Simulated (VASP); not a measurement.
Computed with PBEsol GGA + U (Dudarev), VASP's PBE PAW potentials (set 64) (plane waves; VASP).

Input for VASP

### INCAR
```
ALGO=Normal
EDIFF=1E-6
ENCUT=400
GGA=PS
ISIF=2
ISMEAR=-1
ISPIN=2
LASPH=.TRUE.
LCHARG=.FALSE.
LDAU=.TRUE.
LDAUJ=0 0
LDAUL=3 -1
LDAUTYPE=2
LDAUU=8.0 0
LMAXMIX=6
LORBIT=11
LREAL=.FALSE.
LWAVE=.FALSE.
NELM=100
PREC=Accurate
SIGMA=0.01
SYSTEM=Gd2O3
```

File POSCAR:
```
Gd2O3
1
    3.7285300000     0.0000000000     0.0000000000
   -1.8642650000     3.2290020000     0.0000000000
    0.0000000000     0.0000000000     5.8941300000
Gd O
2 3
Direct
  0.6666670000   0.3333330000   0.7521200000
  0.3333330000   0.6666670000   0.2478800000
  0.0000000000   0.0000000000   0.0000000000
  0.6666670000   0.3333330000   0.3543100000
  0.3333330000   0.6666670000   0.6456900000
```

KPOINTS:
```
Automatic mesh
0
Gamma
7 7 4
0 0 0
```

POTCAR, in this order: Gd O (PBE.64 set). Program: vasp_std. The INCAR's line for the spin-polarised start is left out here.

Output

OUTCAR:
```
 ion  position               nearest neighbor table
   1  0.667  0.333  0.752-   5 2.24   5 2.24   5 2.24   4 2.34   3 2.60   3 2.60   3 2.60
   2  0.333  0.667  0.248-   4 2.24   4 2.24   4 2.24   5 2.34   3 2.60   3 2.60   3 2.60
   3  0.000  0.000  0.000-   1 2.60   2 2.60   1 2.60   2 2.60   1 2.60   2 2.60
   4  0.667  0.333  0.354-   2 2.24   2 2.24   2 2.24   1 2.34
   5  0.333  0.667  0.646-   1 2.24   1 2.24   1 2.24   2 2.34
  LATTYP: Found a hexagonal cell.
 ALAT       =     3.7285300000
 C/A-ratio  =     1.5808187141
 Subroutine PRICEL returns:
 Original cell was already a primitive cell.
 Subroutine GETGRP returns: Found 12 space group operations
The static configuration has the point symmetry D_3d.
The dynamic configuration has the point symmetry D_3d.
The overall configuration has the point symmetry D_3d.
 Subroutine INISYM returns: Found 12 space group operations
 Subroutine IBZKPT returns following result:
 Found     28 irreducible k-points:

 Following reciprocal coordinates:
            Coordinates               Weight
  0.000000  0.000000  0.000000      1.000000
  0.142857  0.000000  0.000000      6.000000
  0.285714  0.000000  0.000000      6.000000
  0.428571  0.000000  0.000000      6.000000
...
```

**OSZICAR**
```
       N       E                     dE             d eps       ncg     rms          rms(c)
DAV:   1     0.429320845629E+03    0.42932E+03   -0.16987E+04  6651   0.529E+03
DAV:   2     0.506697511156E+02   -0.37865E+03   -0.30898E+03  6713   0.581E+02
DAV:   3    -0.362832527614E+02   -0.86953E+02   -0.85277E+02  7029   0.228E+02
DAV:   4    -0.468231783934E+02   -0.10540E+02   -0.10494E+02  8433   0.652E+01
DAV:   5    -0.482486356911E+02   -0.14255E+01   -0.14241E+01  8586   0.240E+01    0.604E+01
DAV:   6    -0.546162426341E+02   -0.63676E+01   -0.57254E+01  6965   0.192E+02    0.147E+02
DAV:   7    -0.562332666455E+02   -0.16170E+01   -0.17443E+01  6629   0.219E+01    0.122E+02
DAV:   8    -0.562079234472E+02    0.25343E-01   -0.19999E+00  8640   0.843E+00    0.117E+02
DAV:   9    -0.563124257885E+02   -0.10450E+00   -0.14772E-01  7688   0.658E+00    0.104E+02
DAV:  10    -0.559864681883E+02    0.32596E+00   -0.13383E+00  6667   0.277E+01    0.723E+01
DAV:  11    -0.564625038978E+02   -0.47604E+00   -0.32456E+00  7702   0.361E+01    0.650E+01
DAV:  12    -0.564125188733E+02    0.49985E-01   -0.10386E+00  7408   0.161E+01    0.427E+01
DAV:  13    -0.563437664364E+02    0.68752E-01   -0.33922E-01  7266   0.161E+01    0.215E+01
DAV:  14    -0.563225940288E+02    0.21172E-01   -0.20169E-01  8272   0.635E+00    0.166E+01
DAV:  15    -0.563099751993E+02    0.12619E-01   -0.10109E-01  7740   0.172E+00    0.132E+01
DAV:  16    -0.562963523481E+02    0.13623E-01   -0.44579E-02  7880   0.122E+00    0.939E+00
DAV:  17    -0.562930864612E+02    0.32659E-02   -0.16004E-02  7152   0.674E-01    0.516E+00
DAV:  18    -0.562940896101E+02   -0.10031E-02   -0.32920E-03  7720   0.120E+00    0.321E+00
DAV:  19    -0.562925978333E+02    0.14918E-02   -0.32872E-03  7057   0.107E+00    0.280E+00
DAV:  20    -0.562924603965E+02    0.13744E-03   -0.12016E-03  8200   0.204E-01    0.251E+00
DAV:  21    -0.562924701816E+02   -0.97852E-05   -0.14418E-04  6764   0.531E-02    0.244E+00
DAV:  22    -0.562924755763E+02   -0.53947E-05   -0.17978E-05  6104   0.367E-02    0.229E+00
DAV:  23    -0.562927829012E+02   -0.30732E-03   -0.28567E-04  6989   0.467E-01    0.166E+00
DAV:  24    -0.562925300474E+02    0.25285E-03   -0.32292E-04  7245   0.322E-01    0.142E+00
DAV:  25    -0.562925588415E+02   -0.28794E-04   -0.80319E-05  7090   0.514E-02    0.139E+00
DAV:  26    -0.562923274423E+02    0.23140E-03   -0.27329E-04  6857   0.127E-01    0.131E+00
DAV:  27    -0.562922504713E+02    0.76971E-04   -0.10320E-04  6584   0.511E-02    0.133E+00
DAV:  28    -0.562922022318E+02    0.48239E-04   -0.38546E-05  7425   0.455E-02    0.103E+00
DAV:  29    -0.562921741384E+02    0.28093E-04   -0.34685E-05  6952   0.553E-02    0.613E-01
DAV:  30    -0.562921350028E+02    0.39136E-04   -0.55248E-05  7529   0.998E-02    0.280E-01
DAV:  31    -0.562921244008E+02    0.10602E-04   -0.61087E-05  7433   0.541E-02    0.147E-01
DAV:  32    -0.562921243284E+02    0.72481E-07   -0.15486E-05  6008   0.181E-02    0.826E-02
DAV:  33    -0.562921239919E+02    0.33649E-06   -0.66048E-07  3408   0.120E-02
   1 F= -.56292124E+02 E0= -.56292124E+02  d E =-.701851E-16  mag=    14.0000
```

### OUTCAR
```
------------------------ aborting loop because EDIFF is reached ----------------------------------------
  FORCE on cell =-STRESS in cart. coord.  units (eV):
  Direction    XX          YY          ZZ          XY          YZ          ZX
  --------------------------------------------------------------------------------------
  Total       -2.8362011     -2.8362016     -2.8387133      0.0000000     -0.0000000     -0.0000000
  in kB      -64.0356669    -64.0356788    -64.0923866      0.0000000     -0.0000000     -0.0000000
  external PRESSURE =     -64.0545775 kB  Pullay stress =       0.0000000 kB
  volume of cell :       70.96
      direct lattice vectors                 reciprocal lattice vectors
     3.728530000  0.000000000  0.000000000     0.268202214  0.154846606  0.000000000
    -1.864265000  3.229002000  0.000000000     0.000000000  0.309693212  0.000000000
     0.000000000  0.000000000  5.894130000     0.000000000  0.000000000  0.169660323
  FREE ENERGIE OF THE ION-ELECTRON SYSTEM (eV)
  ---------------------------------------------------
  free  energy   TOTEN  =       -56.2921239919 eV

  energy  without entropy=      -56.2921239919  energy(sigma->0) =      -56.29212399

 total charge

# of ion       s       p       d       f       tot
--------------------------------------------------
    1        2.028   5.641   0.497   7.005  15.171
    2        2.028   5.641   0.497   7.005  15.171
    3        1.572   3.403   0.000   0.000   4.974
    4        1.584   3.506   0.000   0.000   5.090
    5        1.584   3.506   0.000   0.000   5.090
--------------------------------------------------
tot          8.796  21.696   0.993  14.011  45.496

 magnetization (x)

# of ion       s       p       d       f       tot
--------------------------------------------------
    1       -0.005  -0.078   0.039   6.907   6.863
    2       -0.005  -0.078   0.039   6.907   6.863
    3       -0.003  -0.040   0.000   0.000  -0.042
    4       -0.004  -0.038   0.000   0.000  -0.041
    5       -0.004  -0.038   0.000   0.000  -0.041
--------------------------------------------------
tot         -0.020  -0.270   0.078  13.815  13.602
```
(Selected blocks of OUTCAR.)

At this cut-off the stress carries a Pulay error, which pulls relaxed volumes low. The run has a spin-polarised start. Other spin orders were not tried in this run.

The structure comes from a computed database's Gd2O3 entry (P-3m1); how it stands against other phases isn't given here. The cell was not relaxed at this level. The run is one of a series of settings (LDAU = .TRUE., LDAUJ = 0 0, LDAUL = 3 -1, LDAUTYPE = 2, LDAUU = 8.0 0 against the base run), some of them coarse on purpose.
